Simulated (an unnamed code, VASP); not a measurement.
# Cross-check of SiSe2 between VASP and the unnamed code, part 2 of 2

Aim: how closely do two programs agree when they are given the same cell, functional and k mesh? The cell is taken from a series of runs on this material, whose earlier steps may have relaxed, scaled, displaced or heated it; both programs get it as it stands.

VASP 6.6.1 and the unnamed code.

So far: The structure; the unnamed code: zone-centre phonons, PBE.

## (3) VASP: zone-centre phonons, PBE

Level of this step: PBE; plane waves and PAW (Si, Se) (VASP).

The same cell, functional, mesh and smearing now go to VASP, with its own data sets.

Lines of VASP's logs that name or quote its potential files are left out.

The input, INCAR:

```
SYSTEM = SiSe2
PREC = Accurate
ENCUT = 500
EDIFF = 1E-08
NELM = 120
ISMEAR = 1
SIGMA = 0.2
LREAL = .FALSE.
ALGO = Normal
GGA = PE
NBANDS = 14
LORBIT = 11
LWAVE = .FALSE.
LCHARG = .FALSE.
ISIF = 2
IBRION = 8
LASPH = .TRUE.
GGA_COMPAT = .FALSE.
NELMDL = -8
KPAR = 2
```

The input, POSCAR:

```
SiSe2
1.0
    3.4015545656      0.0000000000      0.0000000000
   -1.7007772828      2.9458326661      0.0000000000
    0.0000000000      0.0000000000     30.4600000000
Si Se
1 2
Direct
    0.3333333333      0.6666666667      0.3282994091
    0.6666666666      0.3333333334      0.3807697509
    0.6666666666      0.3333333334      0.2758290673
```

The input, KPOINTS:

```
Automatic mesh
0
Gamma
15 15 1
0 0 0
```

The projector-augmented-wave data sets are Si and Se (PBE family, release 64).

The run is started by

```sh
> mpirun -np 2 vasp_std
```

Numbers of over 12 decimals in the logs are rounded to 6 here.

The program printed:

```text
[banner, memory and clock lines left out]
running    2 mpi-ranks, on    1 nodes
 distrk:  each k-point on    1 cores,    2 groups
 distr:  one band on    1 cores,    1 groups

 POSCAR found type information on POSCAR SiSe
 POSCAR found :  2 types and       3 ions
 LDA part: xc-table for (Slater+PW92), standard interpolation
 POSCAR, INCAR and KPOINTS ok, starting setup
 FFT: planning ... GRIDC
 FFT: planning ... GRID_SOFT
 FFT: planning ... GRID
 WAVECAR not read
 entering main loop
       N       E                     dE             d eps       ncg     rms          rms(c)
DAV:   1     0.120975502786E+03    0.12098E+03   -0.45848E+03   756   0.757E+02
DAV:   2     0.203853094467E+01   -0.11894E+03   -0.11067E+03  1278   0.133E+02
DAV:   3    -0.119565675964E+02   -0.13995E+02   -0.13691E+02  1026   0.598E+01
DAV:   4    -0.123473624517E+02   -0.39079E+00   -0.38832E+00  1030   0.118E+01
DAV:   5    -0.123547902367E+02   -0.74278E-02   -0.74210E-02  1000   0.163E+00
DAV:   6    -0.123550403411E+02   -0.25010E-03   -0.25006E-03  1024   0.309E-01
DAV:   7    -0.123550476851E+02   -0.73440E-05   -0.73440E-05  1020   0.493E-02
DAV:   8    -0.123550481161E+02   -0.43094E-06   -0.43087E-06  1130   0.109E-02    0.568E+00
DAV:   9    -0.122265763681E+02    0.12847E+00   -0.12975E-01   930   0.197E+00    0.331E+00
DAV:  10    -0.121957998774E+02    0.30776E-01   -0.12245E-01  1002   0.199E+00    0.386E-01
DAV:  11    -0.121954291254E+02    0.37075E-03   -0.11640E-02   948   0.648E-01    0.272E-01
DAV:  12    -0.121952799583E+02    0.14917E-03   -0.70887E-04  1106   0.172E-01    0.113E-01
DAV:  13    -0.121952735656E+02    0.63927E-05   -0.19282E-04  1110   0.836E-02    0.411E-02
DAV:  14    -0.121952924871E+02   -0.18922E-04   -0.66800E-05  1038   0.461E-02    0.184E-02
[...]
DAV:  21    -0.121955057120E+02   -0.19643E-05   -0.33930E-08   992   0.577E-04    0.391E-04
DAV:  22    -0.121955079054E+02   -0.21934E-05   -0.48104E-08   942   0.701E-04    0.192E-04
DAV:  23    -0.121955083697E+02   -0.46430E-06   -0.10809E-09   798   0.199E-04    0.198E-04
DAV:  24    -0.121955091984E+02   -0.82870E-06   -0.11287E-08   840   0.302E-04    0.875E-05
DAV:  25    -0.121955092831E+02   -0.84694E-07    0.75497E-10   762   0.926E-05    0.765E-05
DAV:  26    -0.121955094180E+02   -0.13487E-06    0.25219E-10   672   0.927E-05    0.138E-05
DAV:  27    -0.121955094313E+02   -0.13262E-07    0.10174E-09   732   0.412E-05    0.419E-06
DAV:  28    -0.121955094400E+02   -0.87526E-08    0.10953E-09   660   0.238E-05
   1 F= -.12195509E+02 E0= -.12194271E+02  d E =-.371575E-02
 Linear response reoptimize wavefunctions to high precision
DAV:   1    -0.121955094427E+02   -0.26904E-08    0.11114E-09   666   0.158E-05
DAV:   2    -0.121955094427E+02   -0.13642E-10    0.11101E-09   762   0.558E-06
DAV:   3    -0.121955094427E+02    0.27285E-11    0.11199E-09   624   0.234E-06
 Linear response DOF=           4
 Linear response progress:
  Degree of freedom:   1/  4
       N       E                     dE             d eps       ncg     rms          rms(c)
RMM:   1    -0.158252706262E-01   -0.15825E-01    0.49493E-03  7427   0.797E-01
RMM:   2    -0.142496677455E-01    0.15756E-02   -0.97270E-04  5137   0.188E-01    0.694E-02
RMM:   3    -0.142313975787E-01    0.18270E-04   -0.37575E-05  5100   0.375E-02    0.408E-02
RMM:   4    -0.142311273471E-01    0.27023E-06   -0.21645E-05  5109   0.305E-02    0.446E-03
RMM:   5    -0.142103815670E-01    0.20746E-04   -0.82764E-07  5513   0.592E-03    0.163E-03
RMM:   6    -0.142013929581E-01    0.89886E-05   -0.11220E-07  5619   0.198E-03    0.574E-04
RMM:   7    -0.142020408712E-01   -0.64791E-06   -0.27003E-08  5555   0.717E-04    0.768E-05
RMM:   8    -0.142018997942E-01    0.14108E-06   -0.14605E-08  5821   0.126E-04    0.298E-05
RMM:   9    -0.142020181696E-01   -0.11838E-06   -0.95690E-09  5655   0.616E-05    0.597E-06
RMM:  10    -0.142019951965E-01    0.22973E-07   -0.18733E-08  5971   0.138E-05    0.346E-06
RMM:  11    -0.142019943104E-01    0.88602E-09   -0.32605E-09  5550   0.111E-05    0.670E-07
 first order change of Fermi-energy  -0.46240E-04
 force on displaced ion       1 direction 1 :  -3.874  -0.001   0.000
 Linear response progress:
  Degree of freedom:   2/  4
       N       E                     dE             d eps       ncg     rms          rms(c)
RMM:   1    -0.348574738483E-01   -0.34857E-01    0.80444E-02  1940   0.107E+00
RMM:   2    -0.335088368868E-01    0.13486E-02   -0.22133E-03  1260   0.313E-01    0.125E-01
RMM:   3    -0.332001427805E-01    0.30869E-03   -0.29875E-04  1375   0.741E-02    0.804E-02
RMM:   4    -0.330487657780E-01    0.15138E-03   -0.95910E-05  1276   0.480E-02    0.417E-02
RMM:   5    -0.329906042381E-01    0.58162E-04   -0.19419E-05  1342   0.320E-02    0.858E-03
RMM:   6    -0.330082573225E-01   -0.17653E-04   -0.48062E-07  1343   0.679E-03    0.381E-03
RMM:   7    -0.330237375620E-01   -0.15480E-04   -0.30198E-06  1346   0.388E-03    0.483E-04
RMM:   8    -0.330226837134E-01    0.10538E-05   -0.40490E-07  1374   0.893E-04    0.354E-04
RMM:   9    -0.330222944883E-01    0.38923E-06   -0.65504E-08  1406   0.750E-04    0.921E-05
RMM:  10    -0.330223989878E-01   -0.10450E-06    0.12382E-09  1375   0.261E-04    0.625E-05
RMM:  11    -0.330224878340E-01   -0.88846E-07    0.93031E-08  1397   0.316E-04    0.312E-05
RMM:  12    -0.330223696084E-01    0.11823E-06    0.20608E-07  1436   0.113E-04    0.146E-05
RMM:  13    -0.330223788471E-01   -0.92387E-08    0.25752E-08  1436   0.670E-05    0.133E-05
 first order change of Fermi-energy   0.18160E-06
 force on displaced ion       1 direction 3 :   0.000  -0.000 -10.874
 Linear response progress:
  Degree of freedom:   3/  4
       N       E                     dE             d eps       ncg     rms          rms(c)
RMM:   1    -0.730152784259E-01   -0.73015E-01    0.48501E-02  7424   0.156E+00
RMM:   2    -0.730647525631E-01   -0.49474E-04   -0.24812E-03  5055   0.295E-01    0.952E-02
RMM:   3    -0.733349529823E-01   -0.27020E-03   -0.11719E-04  5214   0.608E-02    0.533E-02
RMM:   4    -0.737743373373E-01   -0.43938E-03   -0.59955E-05  5274   0.432E-02    0.682E-03
RMM:   5    -0.737553622225E-01    0.18975E-04   -0.26025E-06  5622   0.924E-03    0.241E-03
RMM:   6    -0.737543364663E-01    0.10258E-05   -0.10027E-07  5773   0.189E-03    0.108E-03
RMM:   7    -0.737622049126E-01   -0.78684E-05   -0.36844E-08  5372   0.872E-04    0.226E-04
RMM:   8    -0.737638203443E-01   -0.16154E-05   -0.27811E-08  5826   0.290E-04    0.504E-05
RMM:   9    -0.737637221147E-01    0.98230E-07   -0.20823E-09  5855   0.816E-05    0.216E-05
RMM:  10    -0.737637034076E-01    0.18707E-07    0.69342E-09  5754   0.442E-05    0.874E-06
RMM:  11    -0.737638019394E-01   -0.98532E-07    0.12089E-09  5977   0.158E-05    0.353E-06
RMM:  12    -0.737638199365E-01   -0.17997E-07    0.11742E-08  5368   0.114E-05    0.529E-07
RMM:  13    -0.737638208721E-01   -0.93565E-09    0.14697E-08  4720   0.550E-06    0.238E-07
 first order change of Fermi-energy   0.44136E-05
 force on displaced ion       2 direction 1 :   0.464   0.001  -0.000
 Linear response progress:
  Degree of freedom:   4/  4
       N       E                     dE             d eps       ncg     rms          rms(c)
RMM:   1    -0.127185586365E+00   -0.12719E+00    0.61150E-02  1665   0.159E+00
RMM:   2    -0.124876821424E+00    0.23088E-02   -0.32341E-03  1243   0.338E-01    0.114E-01
RMM:   3    -0.124759002215E+00    0.11782E-03   -0.21457E-04  1346   0.772E-02    0.630E-02
RMM:   4    -0.124733393518E+00    0.25609E-04   -0.76436E-05  1318   0.392E-02    0.357E-02
RMM:   5    -0.124762845981E+00   -0.29452E-04   -0.18507E-05  1341   0.232E-02    0.768E-03
RMM:   6    -0.124776582923E+00   -0.13737E-04   -0.74603E-07  1356   0.457E-03    0.232E-03
RMM:   7    -0.124779068505E+00   -0.24856E-05   -0.27501E-07  1362   0.219E-03    0.662E-04
RMM:   8    -0.124780913389E+00   -0.18449E-05   -0.79361E-08  1369   0.904E-04    0.329E-04
RMM:   9    -0.124783889845E+00   -0.29765E-05   -0.78403E-08  1414   0.814E-04    0.176E-04
RMM:  10    -0.124786693529E+00   -0.28037E-05   -0.10114E-07  1388   0.798E-04    0.865E-05
RMM:  11    -0.124787426824E+00   -0.73329E-06    0.39246E-08  1453   0.357E-04    0.550E-05
RMM:  12    -0.124787683333E+00   -0.25651E-06    0.19103E-07  1463   0.241E-04    0.268E-05
RMM:  13    -0.124787697245E+00   -0.13913E-07    0.12263E-07  1466   0.165E-04    0.124E-05
RMM:  14    -0.124787736589E+00   -0.39344E-07    0.86269E-08  1467   0.854E-05    0.853E-06
RMM:  15    -0.124787799622E+00   -0.63033E-07    0.27278E-08  1485   0.809E-05    0.349E-06
RMM:  16    -0.124787809903E+00   -0.10281E-07    0.35440E-08  1409   0.351E-05    0.266E-06
RMM:  17    -0.124787811878E+00   -0.19750E-08   -0.10375E-08  1376   0.315E-05    0.152E-06
 first order change of Fermi-energy  -0.16687E+00
 force on displaced ion       2 direction 3 :   0.000  -0.000  -9.095
 Linear response finished
```

Parts of OUTCAR (step 3):

```text
ion  position               nearest neighbor table
   1  0.333  0.667  0.328-   3 2.53   2 2.53   3 2.53   2 2.53   3 2.53   2 2.53
   2  0.667  0.333  0.381-   1 2.53   1 2.53   1 2.53
   3  0.667  0.333  0.276-   1 2.53   1 2.53   1 2.53

  LATTYP: Found a hexagonal cell.
 ALAT       =     3.4015545656
 C/A-ratio  =     8.9547292018

 Subroutine GETGRP returns: Found 12 space group operations
 (whereof  6 operations were pure point group operations)

The static configuration has the point symmetry C_3v.
 The point group associated with its full space group is D_3h.

 Found     27 irreducible k-points:

   k-points           NKPTS =     27   k-points in BZ     NKDIM =     27   number of bands    NBANDS=     14

   dimension x,y,z NGX =    28 NGY =   28 NGZ =  224
   dimension x,y,z NGXF=    56 NGYF=   56 NGZF=  448

   ENCUT  =  500.0 eV  36.75 Ry    6.06 a.u.   6.20  6.20 55.54*2*pi/ulx,y,z

   NELECT =      16.0000    total number of electrons

 k-points in reciprocal lattice and weights: Automatic mesh
   0.00000000  0.00000000  0.00000000       0.004
   0.06666667 -0.00000000  0.00000000       0.027
   0.13333333  0.00000000  0.00000000       0.027
   0.20000000 -0.00000000  0.00000000       0.027
   0.26666667  0.00000000  0.00000000       0.027
   0.33333333  0.00000000  0.00000000       0.027
   0.40000000  0.00000000  0.00000000       0.027
   0.46666667  0.00000000  0.00000000       0.027
   0.06666667  0.06666667  0.00000000       0.027
[...]
0.33333333  0.26666667  0.00000000       0.053
   0.33333333  0.33333333  0.00000000       0.009

 average (electrostatic) potential at core
       1 -93.7267       2 -61.4511       3 -61.4511

  Total        0.7226693      0.7226693      0.0621266      0.0000000      0.0000000      0.0000000
  in kB        3.7934538      3.7934538      0.3261166      0.0000000      0.0000000      0.0000000
  external PRESSURE =       2.6376747 kB  Pullay stress =       0.0000000 kB

  energy-cutoff  :      500.00
  volume of cell :      305.22
      direct lattice vectors                 reciprocal lattice vectors
     3.401554566  0.000000000  0.000000000     0.293983231  0.169731297  0.000000000
    -1.700777283  2.945832666  0.000000000     0.000000000  0.339462595  0.000000000
     0.000000000  0.000000000 30.460000000     0.000000000  0.000000000  0.032829941

 POSITION                                       TOTAL-FORCE (eV/Angst)
 -----------------------------------------------------------------------------------
     -0.00000      1.96389     10.00000         0.000000      0.000000     -0.000000
      1.70078      0.98194     11.59825        -0.000000     -0.000000      0.021003
      1.70078      0.98194      8.40175         0.000000      0.000000     -0.021003
 -----------------------------------------------------------------------------------
    total drift:                                0.000000     -0.000000     -0.000001

 Eigenvectors and eigenvalues of the dynamical matrix
 ----------------------------------------------------

   1 f  =   10.556879 THz    66.330824 2PiTHz  352.139565 cm-1    43.659722 meV
             X         Y         Z           dx          dy          dz
     -0.000000  1.963888 10.000000     0.000000    0.000000    0.921432
      1.700777  0.981944 11.598247    -0.000000   -0.000000   -0.274739
      1.700777  0.981944  8.401753    -0.000000   -0.000000   -0.274739

   2 f  =    6.302126 THz    39.597426 2PiTHz  210.216300 cm-1    26.063488 meV
             X         Y         Z           dx          dy          dz
     -0.000000  1.963888 10.000000     0.921345   -0.000004   -0.000000
      1.700777  0.981944 11.598247    -0.274884    0.000001   -0.000000
      1.700777  0.981944  8.401753    -0.274884    0.000001   -0.000000

   3 f  =    6.302126 THz    39.597426 2PiTHz  210.216300 cm-1    26.063488 meV
             X         Y         Z           dx          dy          dz
     -0.000000  1.963888 10.000000     0.000004    0.921345   -0.000000
      1.700777  0.981944 11.598247    -0.000001   -0.274884    0.000000
      1.700777  0.981944  8.401753    -0.000001   -0.274884    0.000000

   4 f  =    6.283050 THz    39.477569 2PiTHz  209.579996 cm-1    25.984596 meV
             X         Y         Z           dx          dy          dz
     -0.000000  1.963888 10.000000     0.000000    0.000000    0.000000
      1.700777  0.981944 11.598247    -0.000000    0.000000   -0.707107
      1.700777  0.981944  8.401753    -0.000000    0.000000    0.707107

   5 f/i=    0.000406 THz     0.002550 2PiTHz    0.013538 cm-1     0.001679 meV
             X         Y         Z           dx          dy          dz
     -0.000000  1.963888 10.000000    -0.000000    0.000000   -0.388540
      1.700777  0.981944 11.598247    -0.000000    0.000000   -0.651551
      1.700777  0.981944  8.401753    -0.000000    0.000000   -0.651551

   6 f/i=    0.001163 THz     0.007309 2PiTHz    0.038801 cm-1     0.004811 meV
             X         Y         Z           dx          dy          dz
     -0.000000  1.963888 10.000000    -0.345606   -0.177987   -0.000000
      1.700777  0.981944 11.598247    -0.579193   -0.298285   -0.000000
      1.700777  0.981944  8.401753    -0.579193   -0.298285   -0.000000

   7 f/i=    0.001163 THz     0.007309 2PiTHz    0.038801 cm-1     0.004811 meV
             X         Y         Z           dx          dy          dz
     -0.000000  1.963888 10.000000    -0.177987    0.345606    0.000000
      1.700777  0.981944 11.598247    -0.298285    0.579193    0.000000
      1.700777  0.981944  8.401753    -0.298285    0.579193    0.000000

   8 f/i=    2.978560 THz    18.714847 2PiTHz   99.354079 cm-1    12.318330 meV
             X         Y         Z           dx          dy          dz
     -0.000000  1.963888 10.000000     0.000000    0.000000    0.000000
      1.700777  0.981944 11.598247    -0.000002   -0.707107    0.000000
      1.700777  0.981944  8.401753     0.000002    0.707107    0.000000

   9 f/i=    2.978560 THz    18.714847 2PiTHz   99.354079 cm-1    12.318330 meV
             X         Y         Z           dx          dy          dz
     -0.000000  1.963888 10.000000    -0.000000    0.000000    0.000000
      1.700777  0.981944 11.598247     0.707107   -0.000002    0.000000
      1.700777  0.981944  8.401753    -0.707107    0.000002    0.000000

 ELASTIC MODULI CONTR FROM IONIC RELAXATION (kBar)
 Direction    XX          YY          ZZ          XY          YZ          ZX
 --------------------------------------------------------------------------------
 XX         -13.7513    -12.3548    -66.7616     -0.0000     -0.0000      0.0000
 YY         -12.3548    -13.7513    -66.7616      0.0000      0.0000      0.0000
 ZZ         -66.7616    -66.7616   -341.4615     -0.0000      0.0000      0.0000
 XY          -0.0000      0.0000     -0.0000     -0.6982     -0.0000      0.0000
 YZ          -0.0000      0.0000      0.0000     -0.0000     -0.0000      0.0000
 ZX           0.0000      0.0000      0.0000      0.0000      0.0000     -0.0000
 --------------------------------------------------------------------------------
```

Energies printed during the response cycles are not total energies of the cell.

## (4) Differences

Known differences besides the potentials themselves: the unnamed code cuts the interaction across the vacuum, VASP repeats the sheet without a dipole correction; the data sets hold 36 valence electrons in the unnamed code (on its PAW soft_1 files) and 16 in VASP; the cutoff is 420 eV in the unnamed code and 500 eV in VASP. Total energies have different zeros and are not compared.

Both answers:

| quantity | unnamed code | VASP | difference |
| --- | --- | --- | --- |
| optical mode 1 to 2 (imaginary, printed as negative) (cm⁻¹) | -99.4 | -99.4 | -0.1 |
| optical mode 3 (cm⁻¹) | 209.0 | 209.6 | -0.30 % |
| optical mode 4 to 5 (cm⁻¹) | 209.3 | 210.2 | -0.45 % |
| optical mode 6 (cm⁻¹) | 352.0 | 352.1 | -0.03 % |

Modes are paired by rising frequency, not by their patterns, so a pair may set unlike modes beside each other; they are those without the splitting of longitudinal modes. Where the cell holds vacuum, a pressure given here is an average over it and none of the material.

## (5) Outcome

```yaml
r_m_s_difference_of_the_optical_zone_centre_modes_each_program_s_sorted_by_frequency_zone_centre_phonons_pbe: 0.60 cm⁻¹
```

The r.m.s. difference of the optical zone-centre modes, each program's sorted by frequency is 0.60 cm⁻¹ (zone-centre phonons, PBE). The data sets hold unlike numbers of valence electrons (36 in the unnamed code and 16 in VASP), so part of the differences may come from the potentials. Such differences can come from data sets, numerical settings and the points named under the comparisons, not from the functional's error against experiment.

[Lines on the potential files, build, host, timing and source positions are cut from VASP's logs without a mark.]

[Logs are printed without paths, hosts, clocks, repeated set-up lines and the standing remarks that a program may print on its own settings, such as how far it seeks lower states.]

[Hosts, paths, dates, database ids (printed as entryN), source tags and the programs' standing remarks are cut or masked in the printed files.]

[VASP runs that did not converge can be left out without a line of their own.]
